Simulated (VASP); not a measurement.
All values below come from revPBE GGA, VASP's PBE PAW potentials (set 64) (plane waves; VASP).

VASP input:

KPOINTS:
```
Automatic mesh
0
Gamma
7 7 4
0 0 0
```

POSCAR:
```
AlN
1
    1.5717138635    -2.7222882606    -0.0000000000
    1.5717138635     2.7222882606     0.0000000000
    0.0000000000     0.0000000000     5.0317115980
Al N
2 2
Direct
  0.6666670000   0.3333330000   0.5000229382
  0.3333330000   0.6666670000   0.0000229382
  0.6666670000   0.3333330000   0.8819770618
  0.3333330000   0.6666670000   0.3819770618
```

**INCAR**
```
SYSTEM=AlN
PREC=Accurate; ENCUT=520; LREAL=.FALSE.
LASPH=.TRUE.
EDIFF=1E-6; NELM=100; ALGO=Normal
ISMEAR=0; SIGMA=0.05
GGA=RE
IBRION=2; NSW=60; ISIF=3
EDIFFG=-0.02
LWAVE=.FALSE.; LCHARG=.FALSE.
```

POTCAR, in this order: Al N (PBE.64 set). Program: vasp_std.

Output

File OUTCAR:
```
 ion  position               nearest neighbor table
   1  0.667  0.333  0.500-   4 1.91   4 1.91   4 1.91   3 1.92   2 3.10   2 3.10   2 3.10   2 3.10
                             2 3.10   2 3.10
   2  0.333  0.667  0.000-   3 1.91   3 1.91   3 1.91   4 1.92   1 3.10   1 3.10   1 3.10   1 3.10
                             1 3.10   1 3.10
   3  0.667  0.333  0.882-   2 1.91   2 1.91   2 1.91   1 1.92
   4  0.333  0.667  0.382-   1 1.91   1 1.91   1 1.91   2 1.92
  LATTYP: Found a hexagonal cell.
 ALAT       =     3.1434277219
 C/A-ratio  =     1.6007085396
 Subroutine PRICEL returns:
 Original cell was already a primitive cell.
 Subroutine GETGRP returns: Found 12 space group operations
The static configuration has the point symmetry C_3v.
 The point group associated with its full space group is C_6v.
The dynamic configuration has the point symmetry C_3v.
 Subroutine INISYM returns: Found 12 space group operations
 Subroutine IBZKPT returns following result:
 Found     24 irreducible k-points:

 Following reciprocal coordinates:
            Coordinates               Weight
  0.000000  0.000000  0.000000      1.000000
  0.142857  0.000000  0.000000      6.000000
  0.285714  0.000000  0.000000      6.000000
  0.428571  0.000000  0.000000      6.000000
  0.142857  0.142857  0.000000      6.000000
  0.285714  0.142857  0.000000     12.000000
  0.428571  0.142857  0.000000      6.000000
  0.285714  0.285714  0.000000      6.000000
  0.000000  0.000000  0.250000      2.000000
  0.142857  0.000000  0.250000     12.000000
  0.285714  0.000000  0.250000     12.000000
  0.428571  0.000000  0.250000     12.000000
  0.142857  0.142857  0.250000     12.000000
  0.285714  0.142857  0.250000     24.000000
  0.428571  0.142857  0.250000     12.000000
  0.285714  0.285714  0.250000     12.000000
  0.000000  0.000000  0.500000      1.000000
  0.142857  0.000000  0.500000      6.000000
  0.285714  0.000000  0.500000      6.000000
  0.428571  0.000000  0.500000      6.000000
  0.142857  0.142857  0.500000      6.000000
  0.285714  0.142857  0.500000     12.000000
  0.428571  0.142857  0.500000      6.000000
  0.285714  0.285714  0.500000      6.000000
   k-points           NKPTS =     24   k-points in BZ     NKDIM =     24   number of bands    NBANDS=     12
   number of dos      NEDOS =    301   number of ions     NIONS =      4
   total plane-waves  NPLWV =  23040
   dimension x,y,z NGX =    24 NGY =   24 NGZ =   40
   dimension x,y,z NGXF=    48 NGYF=   48 NGZF=   80
   ions per type =               2   2
   PREC   = accura    normal or accurate (medium, high low for compatibility)
   ISTART =      0    job   : 0-new  1-cont  2-samecut
   ICHARG =      2    charge: 1-file 2-atom 10-const
   ISPIN  =      1    spin polarized calculation?
   LNONCOLLINEAR =      F non collinear calculations
   LSORBIT =      F    spin-orbit coupling
   INIWAV =      1    electr: 0-lowe 1-rand  2-diag
   ENCUT  =  520.0 eV  38.22 Ry    6.18 a.u.   5.84  5.84  9.36*2*pi/ulx,y,z
   NELM   =    100;   NELMIN=  2; NELMDL= -5     # of ELM steps
   EDIFF  = 0.1E-05   stopping-criterion for ELM
   LREAL  =      F    real-space projection
   NLSPLINE    = F    spline interpolate recip. space projectors
   LMAXMIX     =    2 max onsite mixed and CHGCAR
   VOSKOWN=      0    Vosko Wilk Nusair interpolation
   EDIFFG = -.2E-01   stopping-criterion for IOM
   NSW    =     60    number of steps for IOM
   NBLOCK =      1;   KBLOCK =     60    inner block; outer block
   IBRION =      2    ionic relax: 0-MD 1-quasi-New 2-CG
   NFREE  =      1    steps in history (QN), initial steepest desc. (CG)
   ISIF   =      3    stress and relaxation
   ISYM   =      2    0-nonsym 1-usesym 2-fastsym
   TEIN   =    0.0    initial temperature
   TEBEG  =    0.0;   TEEND  =   0.0 temperature during run
...
```

**OSZICAR**
```
       N       E                     dE             d eps       ncg     rms          rms(c)
DAV:   1     0.554093601263E+02    0.55409E+02   -0.75184E+03   576   0.118E+03
DAV:   2    -0.289039241046E+02   -0.84313E+02   -0.77689E+02   872   0.224E+02
DAV:   3    -0.330765675676E+02   -0.41726E+01   -0.41493E+01   764   0.540E+01
DAV:   4    -0.331135050957E+02   -0.36938E-01   -0.36924E-01   656   0.585E+00
DAV:   5    -0.331140284690E+02   -0.52337E-03   -0.52335E-03   732   0.713E-01    0.121E+01
DAV:   6    -0.285415750519E+02    0.45725E+01   -0.16568E+01   692   0.310E+01    0.445E+00
DAV:   7    -0.285735675217E+02   -0.31992E-01   -0.59873E-01   636   0.622E+00    0.297E+00
DAV:   8    -0.285816860346E+02   -0.81185E-02   -0.73355E-02   624   0.295E+00    0.490E-01
DAV:   9    -0.285775171559E+02    0.41689E-02   -0.19162E-02   720   0.105E+00    0.250E-01
DAV:  10    -0.285783889435E+02   -0.87179E-03   -0.34879E-03   668   0.448E-01    0.144E-01
DAV:  11    -0.285782763389E+02    0.11260E-03   -0.36954E-04   668   0.150E-01    0.354E-02
DAV:  12    -0.285782814205E+02   -0.50816E-05   -0.15820E-05   612   0.409E-02    0.122E-02
DAV:  13    -0.285782809945E+02    0.42600E-06   -0.11775E-05   704   0.256E-02    0.721E-03
DAV:  14    -0.285782809324E+02    0.62085E-07   -0.74338E-07   320   0.828E-03
   1 F= -.28578281E+02 E0= -.28578281E+02  d E =-.285783E+02
```

### OUTCAR
```
------------------------ aborting loop because EDIFF is reached ----------------------------------------
  FORCE on cell =-STRESS in cart. coord.  units (eV):
  Direction    XX          YY          ZZ          XY          YZ          ZX
  --------------------------------------------------------------------------------------
  Total       -0.0466106     -0.0466106      0.0540457      0.0000000      0.0000000      0.0000000
  in kB       -1.7343694     -1.7343694      2.0110308      0.0000000      0.0000000      0.0000000
  external PRESSURE =      -0.4859026 kB  Pullay stress =       0.0000000 kB
  volume of cell :       43.06
      direct lattice vectors                 reciprocal lattice vectors
     1.571713864 -2.722288261  0.000000000     0.318124063 -0.183669014  0.000000000
     1.571713864  2.722288261  0.000000000     0.318124063  0.183669014  0.000000000
     0.000000000  0.000000000  5.031711598     0.000000000  0.000000000  0.198739530
  FREE ENERGIE OF THE ION-ELECTRON SYSTEM (eV)
  ---------------------------------------------------
  free  energy   TOTEN  =       -28.5782809324 eV

  energy  without entropy=      -28.5782809324  energy(sigma->0) =      -28.57828093

 reached required accuracy - stopping structural energy minimisation
```
(Selected blocks of OUTCAR.)

File OUTCAR:
```
 val. band max:        5.9584880300   @ k =   0.0000   0.0000   0.0000

 cond. band min:       9.9297799175   @ k =   0.0000   0.0000   0.0000


 Fermi energy:         6.2237761731

 k-point     1 :       0.0000    0.0000    0.0000
  band No.  band energies     occupation
      1      -9.0871      2.00000
      2      -7.0524      2.00000
      3       0.1193      2.00000
      4       5.1001      2.00000
      5       5.1002      2.00000
      6       5.7415      2.00000
      7       5.7415      2.00000
      8       5.9585      2.00000
      9       9.9298      0.00000
     10      12.4180      0.00000
     11      16.3912      0.00000
     12      16.9468      0.00000

 k-point     2 :       0.1429    0.0000    0.0000
  band No.  band energies     occupation
      1      -8.8415      2.00000
      2      -6.9189      2.00000
      3       0.4182      2.00000
      4       4.0298      2.00000
      5       4.7277      2.00000
      6       4.8057      2.00000
      7       5.6864      2.00000
      8       5.8376      2.00000
      9      10.9635      0.00000
     10      13.3069      0.00000
     11      15.3782      0.00000
     12      15.7351      0.00000

 k-point     3 :       0.2857    0.0000    0.0000
  band No.  band energies     occupation
      1      -8.1778      2.00000
      2      -6.6351      2.00000
      3       1.2607      2.00000
      4       2.1140      2.00000
      5       3.1414      2.00000
      6       4.2916      2.00000
      7       5.3685      2.00000
      8       5.4811      2.00000
      9      12.1156      0.00000
     10      13.1075      0.00000
     11      13.7383      0.00000
     12      16.0055      0.00000

 k-point     4 :       0.4286    0.0000    0.0000
  band No.  band energies     occupation
      1      -7.3974      2.00000
      2      -6.5331      2.00000
      3       0.8132      2.00000
      4       2.0256      2.00000
      5       2.4073      2.00000
      6       3.9535      2.00000
...
```

The compound is AlN in the wurtzite structure. It was relaxed first. The start is the result of an earlier pass.
